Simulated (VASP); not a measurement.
Elastic constants (GPa) of a crystal from PBEsol GGA, VASP's PBE PAW potentials (set 64) run with VASP 6.6.1:

|  | xx | yy | zz | yz | xz | xy |
|---|---|---|---|---|---|---|
| xx | 107.9 | 18.9 | 18.9 | 0.0 | 0.0 | 0.0 |
| yy | 18.9 | 107.9 | 18.9 | 0.0 | 0.0 | 0.0 |
| zz | 18.9 | 18.9 | 107.9 | 0.0 | 0.0 | 0.0 |
| yz | 0.0 | 0.0 | 0.0 | 25.9 | 0.0 | 0.0 |
| xz | 0.0 | 0.0 | 0.0 | 0.0 | 25.9 | 0.0 |
| xy | 0.0 | 0.0 | 0.0 | 0.0 | 0.0 | 25.9 |

Question: Work out the Voigt, Reuss and Hill moduli, Young's modulus and Poisson's ratio.

Answer: All eigenvalues are positive (smallest 25.9 GPa), so the crystal is stable. K_V = (C11+C22+C33+2(C12+C13+C23))/9 = (323.7 + 2×56.7)/9 = 48.6 GPa; G_V = (323.7 − 56.7 + 3×77.7)/15 = 33.3 GPa. From the compliances, K_R = 48.6 GPa and G_R = 31.1 GPa. Hill: K = 48.6 GPa, G = 32.2 GPa, E = 9KG/(3K+G) = 79.2 GPa, ν = (3K−2G)/(2(3K+G)) = 0.228. K/G = 1.51, below Pugh's 1.75; universal anisotropy A^U = 0.36.

Question: With a density of 2.43 g/cm³, what are the mean sound speeds?

Answer: v_l = √((K+4G/3)/ρ) = 6.13 km/s and v_t = √(G/ρ) = 3.64 km/s. The crystal is Na$_{2}$O (antifluorite), cubic.

The compound is Na2O in the antifluorite structure. It was relaxed first.
